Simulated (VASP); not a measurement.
These are PBEsol GGA, VASP's PBE PAW potentials (set 64) (plane waves; VASP) values and carry that method's errors.

A VASP calculation is set up with these files.

### KPOINTS
```
Automatic mesh
0
Gamma
18 18 18
0 0 0
```

INCAR:
```
! general
SYSTEM =Sr
PREC   =Accurate
ENCUT  =400   ! plane-wave cut-off (eV)
LREAL  =.False.
LASPH  =.True.   ! aspherical one-centre terms
NBANDS =27

! electronic loop
EDIFF  =1E-7
NELM   =100   ! most electronic steps
ALGO   =Normal   ! blocked Davidson
LMAXMIX=4   ! l cut-off of mixed one-centre charges

! smearing
ISMEAR =0   ! Gaussian
SIGMA  =0.01   ! width (eV)

! functional
GGA    =PS   ! PBEsol

! output
LWAVE  =.False.
LCHARG =.False.
NEDOS  =1001   ! DOS grid

! other
LOPTICS=.True.
CSHIFT =0.1
```

**POSCAR**
```
Sr
4.1786230
  0.0000000000   0.7071068105   0.7071068105
  0.7071068105   0.0000000000   0.7071068105
  0.7071068105   0.7071068105   0.0000000000
Sr
1
Cartesian
  1.4142136210   1.4142136210   1.4142136210
```

POTCAR, in this order: Sr_sv (PBE.64 set). Program: vasp_std.

The resulting files:

File OUTCAR:
```
 ion  position               nearest neighbor table
   1  0.000  0.000  0.000-
  LATTYP: Found a face centered cubic cell.
 ALAT       =     5.9094655636
 Subroutine PRICEL returns:
 Original cell was already a primitive cell.
 Subroutine GETGRP returns: Found 48 space group operations
The static configuration has the point symmetry O_h .
The dynamic configuration has the point symmetry O_h .
 Subroutine INISYM returns: Found 48 space group operations
 Subroutine IBZKPT returns following result:
 Found    195 irreducible k-points:

 Following reciprocal coordinates:
            Coordinates               Weight
  0.000000  0.000000  0.000000      1.000000
  0.055556  0.000000  0.000000      8.000000
  0.111111  0.000000  0.000000      8.000000
  0.166667  0.000000  0.000000      8.000000
  0.222222  0.000000  0.000000      8.000000
  0.277778  0.000000  0.000000      8.000000
  0.333333  0.000000  0.000000      8.000000
  0.388889  0.000000  0.000000      8.000000
  0.444444  0.000000  0.000000      8.000000
  0.500000  0.000000  0.000000      4.000000
  0.055556  0.055556  0.000000      6.000000
  0.111111  0.055556  0.000000     24.000000
  0.166667  0.055556  0.000000     24.000000
  0.222222  0.055556  0.000000     24.000000
  0.277778  0.055556  0.000000     24.000000
  0.333333  0.055556  0.000000     24.000000
  0.388889  0.055556  0.000000     24.000000
  0.444444  0.055556  0.000000     24.000000
  0.500000  0.055556  0.000000     24.000000
 -0.444444  0.055556  0.000000     24.000000
 -0.388889  0.055556  0.000000     24.000000
 -0.333333  0.055556  0.000000     24.000000
 -0.277778  0.055556  0.000000     24.000000
 -0.222222  0.055556  0.000000     24.000000
 -0.166667  0.055556  0.000000     24.000000
 -0.111111  0.055556  0.000000     24.000000
 -0.055556  0.055556  0.000000     12.000000
  0.111111  0.111111  0.000000      6.000000
  0.166667  0.111111  0.000000     24.000000
  0.222222  0.111111  0.000000     24.000000
  0.277778  0.111111  0.000000     24.000000
  0.333333  0.111111  0.000000     24.000000
  0.388889  0.111111  0.000000     24.000000
  0.444444  0.111111  0.000000     24.000000
  0.500000  0.111111  0.000000     24.000000
 -0.444444  0.111111  0.000000     24.000000
 -0.388889  0.111111  0.000000     24.000000
 -0.333333  0.111111  0.000000     24.000000
 -0.277778  0.111111  0.000000     24.000000
 -0.222222  0.111111  0.000000     24.000000
   k-points           NKPTS =    195   k-points in BZ     NKDIM =    195   number of bands    NBANDS=     27
   number of dos      NEDOS =   1001   number of ions     NIONS =      1
   total plane-waves  NPLWV =  21952
   dimension x,y,z NGX =    28 NGY =   28 NGZ =   28
   dimension x,y,z NGXF=    56 NGYF=   56 NGZF=   56
   ions per type =               1
   PREC   = accura    normal or accurate (medium, high low for compatibility)
   ISTART =      0    job   : 0-new  1-cont  2-samecut
   ICHARG =      2    charge: 1-file 2-atom 10-const
   ISPIN  =      1    spin polarized calculation?
   LNONCOLLINEAR =      F non collinear calculations
   LSORBIT =      F    spin-orbit coupling
   INIWAV =      1    electr: 0-lowe 1-rand  2-diag
   ENCUT  =  400.0 eV  29.40 Ry    5.42 a.u.   6.81  6.81  6.81*2*pi/ulx,y,z
   NELM   =    100;   NELMIN=  2; NELMDL= -5     # of ELM steps
   EDIFF  = 0.1E-06   stopping-criterion for ELM
   LREAL  =      F    real-space projection
   NLSPLINE    = F    spline interpolate recip. space projectors
   LMAXMIX     =    4 max onsite mixed and CHGCAR
   VOSKOWN=      0    Vosko Wilk Nusair interpolation
...
```

**OSZICAR**
```
       N       E                     dE             d eps       ncg     rms          rms(c)
DAV:   1     0.382957779836E+02    0.38296E+02   -0.34810E+03 10546   0.263E+02
DAV:   2    -0.839064664484E+00   -0.39135E+02   -0.37942E+02 13262   0.861E+01
DAV:   3    -0.182696171476E+01   -0.98790E+00   -0.97850E+00 13263   0.104E+01
DAV:   4    -0.184625256621E+01   -0.19291E-01   -0.19278E-01 12467   0.125E+00
DAV:   5    -0.184658206868E+01   -0.32950E-03   -0.32949E-03 12310   0.149E-01    0.120E+01
DAV:   6    -0.184264934367E+01    0.39327E-02   -0.57340E-03 13690   0.336E-01    0.680E+00
DAV:   7    -0.184024836771E+01    0.24010E-02   -0.97316E-03 14357   0.429E-01    0.240E-01
DAV:   8    -0.184019660612E+01    0.51762E-04   -0.30866E-04 16228   0.617E-02    0.567E-02
DAV:   9    -0.184021071501E+01   -0.14109E-04   -0.10270E-05 12296   0.127E-02    0.200E-02
DAV:  10    -0.184021587025E+01   -0.51552E-05   -0.18885E-06 13559   0.497E-03    0.193E-03
DAV:  11    -0.184021581715E+01    0.53102E-07   -0.60682E-08 11072   0.813E-04
   1 F= -.18402158E+01 E0= -.18401747E+01  d E =-.823321E-04
 imaginary and real dielectric function
```

File OUTCAR:
```
------------------------ aborting loop because EDIFF is reached ----------------------------------------
  FORCE on cell =-STRESS in cart. coord.  units (eV):
  Direction    XX          YY          ZZ          XY          YZ          ZX
  --------------------------------------------------------------------------------------
  Total        0.0016097      0.0016097      0.0016097     -0.0000000     -0.0000000      0.0000000
  in kB        0.0499881      0.0499881      0.0499881     -0.0000000     -0.0000000      0.0000000
  external PRESSURE =       0.0499881 kB  Pullay stress =       0.0000000 kB
  volume of cell :       51.59
      direct lattice vectors                 reciprocal lattice vectors
     0.000000000  2.954732782  2.954732782    -0.169220040  0.169220040  0.169220040
     2.954732782  0.000000000  2.954732782     0.169220040 -0.169220040  0.169220040
     2.954732782  2.954732782  0.000000000     0.169220040  0.169220040 -0.169220040
 POSITION                                       TOTAL-FORCE (eV/Angst)
 -----------------------------------------------------------------------------------
      0.00000      0.00000      0.00000         0.000000      0.000000      0.000000
 -----------------------------------------------------------------------------------
    total drift:                               -0.000000     -0.000000     -0.000000
  FREE ENERGIE OF THE ION-ELECTRON SYSTEM (eV)
  ---------------------------------------------------
  free  energy   TOTEN  =        -1.8402158172 eV

  energy  without entropy=       -1.8401334850  energy(sigma->0) =       -1.84017465

 plasma frequency squared (from intraband transitions) (eV^2)
  --------------------------------------------------------------------------------------
       0.391       0.000      -0.000
       0.000       0.391       0.000
      -0.000       0.000       0.391

 plasma frequency squared (from interband transitions, int dw w eps(2)(w)) (eV^2)
  --------------------------------------------------------------------------------------
     241.913       0.000       0.000       0.000       0.000       0.000
       0.000      -0.000     241.913       0.000       0.000       0.000
       0.000      -0.000       0.000      -0.000     241.913       0.000
```
(Selected blocks of OUTCAR.)

Sr is a metal here. With a smearing of only 0.01 eV, the 18×18×18 mesh samples the Fermi surface too coarsely, so the intraband plasma frequency and the low-frequency dielectric response are not converged and shouldn't be taken as properties of Sr.

The compound is Sr in the fcc structure. It was relaxed first, which changed the volume by -8 %.
